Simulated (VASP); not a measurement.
**AlN (relaxed from the alpha-GeTe structure, space group Fm-3m): computed properties**

Level of theory: r2SCAN meta-GGA, VASP's PBE PAW potentials (set 64) (plane waves; VASP 6.6.1).

```
Item                                                                             Value
---------------------------------------------  ---------------------------------------
space group                                                                Fm-3m (225)
cell                                           a = b = c = 4.033 Å, α = β = γ = 90.00°
volume per atom                                                           8.20 Å³/atom
band gap (over mesh and band path)                                             5.56 eV
smallest direct gap (over mesh and band path)                                  6.63 eV
band-edge character                                                   indirect, Γ to X
density                                                                     4.15 g/cm³
```

AlN is taken in the cubic space group Fm-3m (No. 225), the rock salt structure, Pearson symbol cF8. Cell: a = b = c = 4.033 Å, α = β = γ = 90.00°. Al on 4a is coordinated by 6 N at 2.017 Å (octahedral). N on 4b sees 6 Al at 2.017 Å (octahedral). (Neighbours: up to the widest gap in distance over summed covalent radii, below 1.35, at either atom; cation-cation and far metal-metal contacts left out.)
(The calculation used a cell of 2 atoms; values per cell refer to that cell.)

The structure was generated: AlN was put into the alpha-GeTe type (R3m), which need not be its known phase. It was relaxed first, which changed the volume by -10 %. The relaxed cell has space group Fm-3m. Symmetry was kept, so distortions that lower it aren't found.
